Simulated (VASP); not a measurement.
Level of theory: r2SCAN meta-GGA, VASP's PBE PAW potentials (set 64) (plane waves; VASP 6.6.1).

A VASP calculation is set up with these files.

### INCAR
```
LCHARG=F
SYSTEM=Mg2Ge
ISMEAR=1   ! Methfessel-Paxton
NELM=100
LMIXTAU=T
ALGO=Normal
NSW=60   ! most ionic steps
METAGGA=R2SCAN
PREC=Accurate
EDIFFG=-0.02   ! ionic stop
ISIF=3   ! ions, shape and volume
LWAVE=F
LASPH=T   ! aspherical one-centre terms
ENCUT=400   ! plane-wave cut-off (eV)
EDIFF=1E-6
IBRION=2
LREAL=F   ! projection in real space or not
SIGMA=0.1
LMAXMIX=4   ! l cut-off of mixed one-centre charges
```

File POSCAR:
```
Mg2Ge
1
    0.0000000000     3.1723544370     3.1723544370
    3.1723544370     0.0000000000     3.1723544370
    3.1723544370     3.1723544370    -0.0000000000
Mg Ge
2 1
Direct
  0.2500000000   0.2500000000   0.2500000000
  0.7500000000   0.7500000000   0.7500000000
  1.0000000000   1.0000000000   1.0000000000
```

**KPOINTS**
```
Regular mesh
0
gamma
8 8 8
```

POTCAR, in this order: Mg Ge_d (PBE.64 set). Program: vasp_std.

What VASP printed:

### OUTCAR
```
 ion  position               nearest neighbor table
   1  0.250  0.250  0.250-   3 2.75   3 2.75   3 2.75   3 2.75   2 3.17   2 3.17   2 3.17   2 3.17
                             2 3.17   2 3.17
   2  0.750  0.750  0.750-   3 2.75   3 2.75   3 2.75   3 2.75   1 3.17   1 3.17   1 3.17   1 3.17
                             1 3.17   1 3.17
   3  0.000  0.000  0.000-   1 2.75   2 2.75   2 2.75   2 2.75   2 2.75   1 2.75   1 2.75   1 2.75
  LATTYP: Found a face centered cubic cell.
 ALAT       =     6.3447088740
 Subroutine PRICEL returns:
 Original cell was already a primitive cell.
 Subroutine GETGRP returns: Found 48 space group operations
The static configuration has the point symmetry O_h .
The dynamic configuration has the point symmetry O_h .
 Subroutine INISYM returns: Found 48 space group operations
 Subroutine IBZKPT returns following result:
 Found     29 irreducible k-points:

 Following reciprocal coordinates:
            Coordinates               Weight
  0.000000  0.000000  0.000000      1.000000
  0.125000  0.000000  0.000000      8.000000
  0.250000  0.000000  0.000000      8.000000
  0.375000  0.000000  0.000000      8.000000
  0.500000  0.000000  0.000000      4.000000
  0.125000  0.125000  0.000000      6.000000
...
```

### OSZICAR
```
       N       E                     dE             d eps       ncg     rms          rms(c)
DAV:   1     0.595469465073E+02    0.59547E+02   -0.83108E+03   764   0.205E+03
DAV:   2    -0.157677095165E+02   -0.75315E+02   -0.72917E+02   774   0.382E+02
DAV:   3    -0.248142206495E+02   -0.90465E+01   -0.88819E+01   934   0.962E+01
DAV:   4    -0.250719554672E+02   -0.25773E+00   -0.25766E+00   864   0.175E+01
DAV:   5    -0.250777963666E+02   -0.58409E-02   -0.58407E-02   953   0.280E+00    0.353E+00
DAV:   6    -0.232874595557E+02    0.17903E+01   -0.89341E-01   889   0.749E+00    0.188E+00
DAV:   7    -0.231913565959E+02    0.96103E-01   -0.54130E-01   869   0.537E+00    0.528E-01
DAV:   8    -0.235509849545E+02   -0.35963E+00   -0.28347E-01   834   0.619E+00    0.400E-01
DAV:   9    -0.232241389728E+02    0.32685E+00   -0.93729E-02   759   0.333E+00    0.176E-01
DAV:  10    -0.232186036971E+02    0.55353E-02   -0.62610E-03   814   0.709E-01    0.119E-01
DAV:  11    -0.232189899014E+02   -0.38620E-03   -0.20943E-03   889   0.764E-01    0.287E-02
DAV:  12    -0.232232311123E+02   -0.42412E-02   -0.38686E-03   764   0.624E-01    0.212E-02
DAV:  13    -0.232230759259E+02    0.15519E-03   -0.54275E-04   799   0.205E-01    0.184E-02
DAV:  14    -0.232230137763E+02    0.62150E-04   -0.20354E-04   774   0.160E-01    0.132E-02
DAV:  15    -0.232228080530E+02    0.20572E-03   -0.71248E-05   794   0.921E-02    0.540E-03
DAV:  16    -0.232230462275E+02   -0.23817E-03   -0.99143E-05   769   0.780E-02    0.105E-02
DAV:  17    -0.232230206810E+02    0.25547E-04   -0.86648E-06   819   0.266E-02    0.913E-03
DAV:  18    -0.232230207581E+02   -0.77184E-07   -0.86400E-08   492   0.249E-03
   1 F= -.23223021E+02 E0= -.23223062E+02  d E =-.232230E+02
       N       E                     dE             d eps       ncg     rms          rms(c)
DAV:   1    -0.232319433408E+02   -0.89227E-02   -0.11881E-01   959   0.660E+00    0.527E-01
DAV:   2    -0.232250219662E+02    0.69214E-02   -0.11059E-02   904   0.184E+00    0.269E-01
DAV:   3    -0.232231170862E+02    0.19049E-02   -0.26390E-03   922   0.788E-01    0.792E-02
DAV:   4    -0.232229507770E+02    0.16631E-03   -0.15936E-04   822   0.204E-01    0.317E-02
DAV:   5    -0.232229861211E+02   -0.35344E-04   -0.56542E-05   754   0.118E-01    0.107E-02
DAV:   6    -0.232229625374E+02    0.23584E-04   -0.26795E-05   754   0.617E-02    0.447E-03
DAV:   7    -0.232229537527E+02    0.87847E-05   -0.65306E-06   754   0.270E-02    0.147E-03
DAV:   8    -0.232229482015E+02    0.55511E-05   -0.59543E-07   547   0.847E-03    0.239E-04
DAV:   9    -0.232229482808E+02   -0.79260E-07   -0.60353E-08   382   0.294E-03
   2 F= -.23222948E+02 E0= -.23222990E+02  d E =0.724774E-04
       N       E                     dE             d eps       ncg     rms          rms(c)
DAV:   1    -0.232264968558E+02   -0.35487E-02   -0.44877E-02   959   0.400E+00    0.327E-01
DAV:   2    -0.232239332611E+02    0.25636E-02   -0.41666E-03   904   0.115E+00    0.167E-01
DAV:   3    -0.232232112107E+02    0.72205E-03   -0.96618E-04   909   0.479E-01    0.499E-02
DAV:   4    -0.232231539006E+02    0.57310E-04   -0.64591E-05   779   0.126E-01    0.201E-02
DAV:   5    -0.232231504233E+02    0.34773E-05   -0.27456E-05   754   0.796E-02    0.678E-03
DAV:   6    -0.232231480531E+02    0.23702E-05   -0.10755E-05   754   0.386E-02    0.281E-03
DAV:   7    -0.232231393833E+02    0.86699E-05   -0.19618E-06   754   0.144E-02    0.861E-04
DAV:   8    -0.232231388846E+02    0.49866E-06   -0.18832E-07   387   0.489E-03
   3 F= -.23223139E+02 E0= -.23223180E+02  d E =-.118126E-03
```

File OUTCAR:
```
------------------------ aborting loop because EDIFF is reached ----------------------------------------
  FORCE on cell =-STRESS in cart. coord.  units (eV):
  Direction    XX          YY          ZZ          XY          YZ          ZX
  --------------------------------------------------------------------------------------
  Total        0.0110376      0.0110376      0.0110376      0.0000000      0.0000000      0.0000000
  in kB        0.2761816      0.2761816      0.2761816      0.0000000      0.0000000      0.0000000
  external PRESSURE =       0.2761816 kB  Pullay stress =       0.0000000 kB
  volume of cell :       64.03
      direct lattice vectors                 reciprocal lattice vectors
     0.000000000  3.175315279  3.175315279    -0.157464679  0.157464679  0.157464679
     3.175315279  0.000000000  3.175315279     0.157464679 -0.157464679  0.157464679
     3.175315279  3.175315279  0.000000000     0.157464679  0.157464679 -0.157464679
 POSITION                                       TOTAL-FORCE (eV/Angst)
 -----------------------------------------------------------------------------------
      1.58766      1.58766      1.58766         0.000000      0.000000      0.000000
      4.76297      4.76297      4.76297        -0.000000     -0.000000     -0.000000
      0.00000      0.00000      0.00000        -0.000000     -0.000000     -0.000000
 -----------------------------------------------------------------------------------
    total drift:                                0.000000     -0.000000     -0.000000
  FREE ENERGIE OF THE ION-ELECTRON SYSTEM (eV)
  ---------------------------------------------------
  free  energy   TOTEN  =       -23.2231388846 eV

  energy  without entropy=      -23.2232633303  energy(sigma->0) =      -23.22318037

 reached required accuracy - stopping structural energy minimisation
```
(Selected blocks of OUTCAR.)

### CONTCAR
```
Mg2Ge
   1.00000000000000
     0.0000000000000000    3.1753152787582342    3.1753152787582342
     3.1753152787582342    0.0000000000000000    3.1753152787582342
     3.1753152787582342    3.1753152787582342    0.0000000000000000
  Mg              Ge
     2     1
Direct
     0.2500000000000000    0.2500000000000000    0.2500000000000000
     0.7500000000000000    0.7500000000000000    0.7500000000000000
     0.0000000000000000    0.0000000000000000    0.0000000000000000
```

The compound is Mg2Ge in the antifluorite structure. This run relaxes it. Symmetry was kept, so distortions that lower it aren't found. The start is the result of an earlier pass.
